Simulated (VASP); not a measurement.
Calculation: PBEsol GGA, VASP's PBE PAW potentials (set 64) (plane waves; VASP).

The input files of a VASP run:

### POSCAR
```
CaGaSi
8.5756640
  0.4780397306   0.0000000000   0.0000000000
 -0.2390198653   0.4098545964   0.0000000000
  0.0000000000   0.0000000000   0.5000000049
Ca Ga Si
1 1 1
direct
  0.6666670000   0.3333330000   0.0000000000
  0.0000000000   0.0000000000   0.5000000000
  0.3333330000   0.6666670000   0.5000000000
```

KPOINTS:
```
Automatic mesh
0
Gamma
8 8 8
0 0 0
```

**INCAR**
```
SYSTEM = CaGaSi
PREC = Accurate
ENCUT = 480
EDIFF = 1E-7
NELM = 100
ALGO = Normal
LREAL = .FALSE.
LASPH = .TRUE.
ISMEAR = 1
SIGMA = 0.1
GGA = PS
LMAXMIX = 4
LWAVE = .FALSE.
LCHARG = .FALSE.
ISIF = 2
```

POTCAR, in this order: Ca_sv Ga_d Si (PBE.64 set). Program: vasp_std.

The run wrote:

File OSZICAR:
```
       N       E                     dE             d eps       ncg     rms          rms(c)
DAV:   1     0.175662934849E+03    0.17566E+03   -0.13104E+04  3570   0.193E+03
DAV:   2     0.302467434486E+00   -0.17536E+03   -0.17329E+03  3660   0.408E+02
DAV:   3    -0.125239303044E+02   -0.12826E+02   -0.12711E+02  6553   0.101E+02
DAV:   4    -0.128974620581E+02   -0.37353E+00   -0.37069E+00  4737   0.133E+01
DAV:   5    -0.129147502720E+02   -0.17288E-01   -0.17280E-01  6065   0.218E+00    0.507E+00
DAV:   6    -0.127555522870E+02    0.15920E+00   -0.38517E-01  4795   0.986E+00    0.291E+00
DAV:   7    -0.127148634807E+02    0.40689E-01   -0.96298E-02  5001   0.312E+00    0.579E-01
DAV:   8    -0.127122028235E+02    0.26607E-02   -0.12934E-02  5232   0.132E+00    0.813E-02
DAV:   9    -0.127121857035E+02    0.17120E-04   -0.70190E-04  5593   0.292E-01    0.540E-02
DAV:  10    -0.127121988333E+02   -0.13130E-04   -0.87779E-05  6050   0.948E-02    0.128E-02
DAV:  11    -0.127121975090E+02    0.13243E-05   -0.13821E-05  5154   0.257E-02    0.437E-03
DAV:  12    -0.127121977632E+02   -0.25425E-06   -0.92728E-07  4773   0.118E-02    0.166E-03
DAV:  13    -0.127121976225E+02    0.14077E-06   -0.19903E-07  3653   0.523E-03    0.176E-04
DAV:  14    -0.127121976065E+02    0.15943E-07   -0.13902E-08  2865   0.130E-03
   1 F= -.12712198E+02 E0= -.12712413E+02  d E =0.644854E-03
```

**OUTCAR**
```
------------------------ aborting loop because EDIFF is reached ----------------------------------------
  FORCE on cell =-STRESS in cart. coord.  units (eV):
  Direction    XX          YY          ZZ          XY          YZ          ZX
  --------------------------------------------------------------------------------------
  Total        0.2222047      0.7862302      0.1661684     -0.0000000      0.0000000      0.0000000
  in kB        5.7623126     20.3888725      4.3091535     -0.0000000      0.0000000      0.0000000
  external PRESSURE =      10.1534462 kB  Pullay stress =       0.0000000 kB
  volume of cell :       61.78
      direct lattice vectors                 reciprocal lattice vectors
     4.099508108  0.000000000  0.000000000     0.243931704  0.142256604  0.000000000
    -2.049754054  3.514775307  0.000000000     0.000000000  0.284513209  0.000000000
     0.000000000  0.000000000  4.287832042     0.000000000  0.000000000  0.233218090
  FREE ENERGIE OF THE ION-ELECTRON SYSTEM (eV)
  ---------------------------------------------------
  free  energy   TOTEN  =       -12.7121976065 eV

  energy  without entropy=      -12.7128424610  energy(sigma->0) =      -12.71241256
```
(Selected blocks of OUTCAR.)

The structure comes from a computed database's CaGaSi entry (P-6m2); how it stands against other phases isn't given here. This cell was strained or had an atom moved on purpose. The electron count is odd and the run is not spin-polarised, which forces a metal.
